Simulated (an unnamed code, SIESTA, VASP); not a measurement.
## One structure in several programs: PbO (P1, 8 atoms in the cell)

Self-consistent single point.

```
PbO
1.0
    5.79079     0.00000     0.00000
    0.00000     5.95512     0.00000
    0.00000     0.00000     5.45170
Pb O
4 4
Direct
  0.48740   0.26743   0.75707
  0.51923   0.71735   0.25782
  0.01842   0.27367   0.24349
  0.96935   0.72986   0.74024
  0.11507   0.37564   0.87730
  0.88907   0.61646   0.35699
  0.38629   0.39548   0.37111
  0.61516   0.62411   0.87410
```

Shared settings, as the unnamed code writes them: kpoints.mp_grid.grid = 5 5 5; scf.occupations.method = fermi_dirac; scf.occupations.width = 0.01 eV. Potentials and cutoffs stand in the table.

```csv
code,model,pressure (GPa),largest force (eV/Å),gap on the mesh (eV),cutoff
SIESTA,"GGA PBEsol, numerical atomic orbitals DZP, PseudoDojo PBEsol standard norm-conserving potentials (rewritten from UPF to PSML)",-3.38,1.374,2.055,grid 300 Ry
VASP,"PBEsol, VASP's PBE PAW potentials (set 64)",-6.34,1.573,–,400 eV
unnamed code,"PBEsol, PAW files made with PBE",-4.34,1.594,2.107,default
```

Size of the force on each atom (eV/Å): Sizes of forces hide their directions.

| code | Pb1 | Pb2 | Pb3 | Pb4 | O5 | O6 | O7 | O8 |
|---|---|---|---|---|---|---|---|---|
| SIESTA | 1.300 | 0.761 | 0.887 | 0.868 | 1.115 | 0.224 | 1.374 | 0.721 |
| VASP | 1.573 | 0.513 | 0.919 | 1.006 | 0.874 | 0.325 | 1.091 | 0.677 |
| unnamed code | 1.594 | 0.507 | 0.929 | 1.021 | 0.856 | 0.332 | 1.076 | 0.675 |

A dash marks a value that a program does not give, or that is left out as unsure.

No gap is tabulated for VASP: it is not read from that output, or partly filled or unconverged empty levels leave it unsure.

Gaps are read on the mesh.

On the unnamed code's run: spin-orbit coupling is off.

The spread over the programs that give each value: pressure within 2.96 GPa; largest force within 0.220 eV/Å; gap on the mesh within 0.052 eV.

SIESTA uses small atom-centred bases, whose incompleteness enters pressures, forces and empty levels differently from a plane-wave cutoff. The unnamed code's pressure is given at a fixed set of plane waves, as the other plane-wave codes print theirs; with its correction for the finite basis it is -4.17 GPa. In the pressure, the two plane-wave programs lie further from each other than SIESTA lies from the unnamed code, so their median is no firm reference. In the force vectors, SIESTA (by 0.472) lies more than 0.08 eV/Å from the median of the plane-wave programs.

On the base mesh (3 3 3) the same programs gave: the unnamed code pressure -4.34 GPa, gap on the mesh 2.214 eV; SIESTA pressure -3.38 GPa, gap on the mesh 2.149 eV; VASP pressure -6.33 GPa.

The pressures hardly change between the two meshes. The gaps do, since they are read only at the points of each mesh: the table compares the programs at equal meshes.

VASP's run is marked for a possible Pulay error in its stress at this cutoff; no cutoff test was made.

The starting cell comes from a database of computed structures (which also holds hypothetical and non-ambient phases and stackings), without a prior relaxation at this level. Its atoms were displaced at random from the sites of space group no. 29.

Left out of this page: CP2K (unsound by tests on forces, stress, charge or solver warnings).

Keys are those of the unnamed code.
